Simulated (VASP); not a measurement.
Output of a VASP run:

OSZICAR:
```
       N       E                     dE             d eps       ncg     rms          rms(c)
DAV:   1     0.876457617270E+02    0.87646E+02   -0.57354E+03  1536   0.916E+02
DAV:   2     0.318857025695E+00   -0.87327E+02   -0.82141E+02  2280   0.167E+02
DAV:   3    -0.623352083905E+01   -0.65524E+01   -0.65322E+01  1960   0.529E+01
DAV:   4    -0.629613999882E+01   -0.62619E-01   -0.62601E-01  1748   0.618E+00
DAV:   5    -0.629670242107E+01   -0.56242E-03   -0.56231E-03  1964   0.565E-01    0.180E+00
DAV:   6    -0.605583387154E+01    0.24087E+00   -0.36430E-01  1752   0.304E+00    0.111E+00
DAV:   7    -0.601613351734E+01    0.39700E-01   -0.18902E-01  1936   0.220E+00    0.599E-01
DAV:   8    -0.601903889099E+01   -0.29054E-02   -0.13016E-02  1760   0.794E-01    0.965E-02
DAV:   9    -0.601941793598E+01   -0.37904E-03   -0.26251E-03  1848   0.307E-01    0.805E-02
DAV:  10    -0.601947025588E+01   -0.52320E-04   -0.17010E-04  1816   0.105E-01    0.127E-02
DAV:  11    -0.601947496088E+01   -0.47050E-05   -0.43651E-05  1900   0.385E-02    0.482E-03
DAV:  12    -0.601947481435E+01    0.14653E-06   -0.80012E-06  1836   0.175E-02
   1 F= -.60194748E+01 E0= -.60194748E+01  d E =-.194292E-15
```

OUTCAR:
```
------------------------ aborting loop because EDIFF is reached ----------------------------------------
  FORCE on cell =-STRESS in cart. coord.  units (eV):
  Direction    XX          YY          ZZ          XY          YZ          ZX
  --------------------------------------------------------------------------------------
  Total        0.3279137      0.0682420      0.0604874      0.0000000      0.0000000      0.0000000
  in kB        6.3483233      1.3211472      1.1710197      0.0000000      0.0000000      0.0000000
  external PRESSURE =       2.9468301 kB  Pullay stress =       0.0000000 kB
  volume of cell :       82.76
      direct lattice vectors                 reciprocal lattice vectors
     4.291588000  0.000000000  0.000000000     0.233013980  0.000000000  0.000000000
     0.000000000  4.389839000  0.000000000     0.000000000  0.227798787  0.000000000
     0.000000000  0.000000000  4.392831000     0.000000000  0.000000000  0.227643631
 POSITION                                       TOTAL-FORCE (eV/Angst)
 -----------------------------------------------------------------------------------
      0.00000      0.00000      0.00000         0.020594      0.000000      0.000000
      2.17728      2.19492      2.19642        -0.020594      0.000000      0.000000
 -----------------------------------------------------------------------------------
    total drift:                                0.000227      0.000000      0.000000
  FREE ENERGIE OF THE ION-ELECTRON SYSTEM (eV)
  ---------------------------------------------------
  free  energy   TOTEN  =        -6.0194748144 eV

  energy  without entropy=       -6.0194748144  energy(sigma->0) =       -6.01947481
```
(Selected blocks of OUTCAR.)

File POSCAR:
```
CsBr
1
    4.2915880000     0.0000000000     0.0000000000
    0.0000000000     4.3898390000     0.0000000000
    0.0000000000     0.0000000000     4.3928310000
Cs Br
1 1
Direct
  0.0000000000   0.0000000000   0.0000000000
  0.5073370000   0.5000000000   0.5000000000
```

Question: Reconstruct the remaining input files.

Answer: Several could match; the one computed here: the input of the run itself, PBE GGA, plane waves, VASP's PBE PAW potentials (set 64).

### KPOINTS
```
kpoints
0
gamma
 6 6 6
0 0 0
```

### INCAR
```
SYSTEM = CsBr
PREC = Accurate; ENCUT = 400; LREAL = F
LASPH = T
EDIFF = 1E-6; NELM = 100; ALGO = Normal
LMAXMIX = 4
ISMEAR = 0; SIGMA = 0.05
GGA = PE
ISIF = 2
LWAVE = F; LCHARG = F
```

POTCAR, in this order: Cs_sv Br (PBE.64 set). Program: vasp_std.

The compound is CsBr in the CsCl type structure. The cell was not relaxed at this level, atoms are displaced from their ideal sites.
